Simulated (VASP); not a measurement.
These are PBEsol GGA, VASP's PBE PAW potentials (set 64) (plane waves; VASP) values and carry that method's errors.

The input files of a VASP run:

POSCAR:
```
C
1.0
  0.0000000000   1.7532094202   1.7532094202
  1.7532094202   0.0000000000   1.7532094202
  1.7532094202   1.7532094202   0.0000000000
C
2
direct
  0.0000000000   0.0000000000   0.0000000000
  0.2500000000   0.2500000000   0.2500000000
```

**INCAR**
```
ALGO  =  Normal
EDIFF  =  1E-6
EDIFFG  =  -0.02
ENCUT  =  620
GGA  =  PS
IBRION  =  2
ISIF  =  3
ISMEAR  =  0
LASPH  =  .TRUE.
LCHARG  =  .FALSE.
LREAL  =  .FALSE.
LWAVE  =  .FALSE.
NELM  =  100
NSW  =  40
PREC  =  Accurate
PSTRESS  =  200
SIGMA  =  0.05
SYSTEM  =  C
```

### KPOINTS
```
Automatic mesh
0
Gamma
13 13 13
0 0 0
```

POTCAR, in this order: C (PBE.64 set). Program: vasp_std.

Problem. Estimate the energy per atom (σ→0), without the PV term.

Solution. 
```yaml
energy per atom (σ→0): -9.613 eV/atom
```

### OSZICAR
```
...
DAV:   5    -0.199932439693E+02   -0.48819E-07   -0.48819E-07  1424   0.556E-03    0.595E+00
DAV:   6    -0.194237083820E+02    0.56954E+00   -0.43793E-01  1384   0.523E+00    0.352E+00
DAV:   7    -0.192263263110E+02    0.19738E+00   -0.47987E-01  1576   0.553E+00    0.772E-01
DAV:   8    -0.192263976747E+02   -0.71364E-04   -0.15943E-03  1376   0.504E-01    0.301E-02
DAV:   9    -0.192264017715E+02   -0.40968E-05   -0.33816E-05  1936   0.556E-02    0.230E-02
DAV:  10    -0.192264063540E+02   -0.45825E-05   -0.27930E-06  1448   0.203E-02    0.489E-03
DAV:  11    -0.192264062343E+02    0.11962E-06   -0.26557E-08   680   0.174E-03
   1 F= -.17881008E+02 E0= -.17881008E+02  d E =-.178810E+02
```

The compound is C in the diamond structure. It was relaxed first under an external pressure of 20 GPa. With PSTRESS set, F and E0 in the last line of OSZICAR are enthalpies of the cell: they include the PV term.
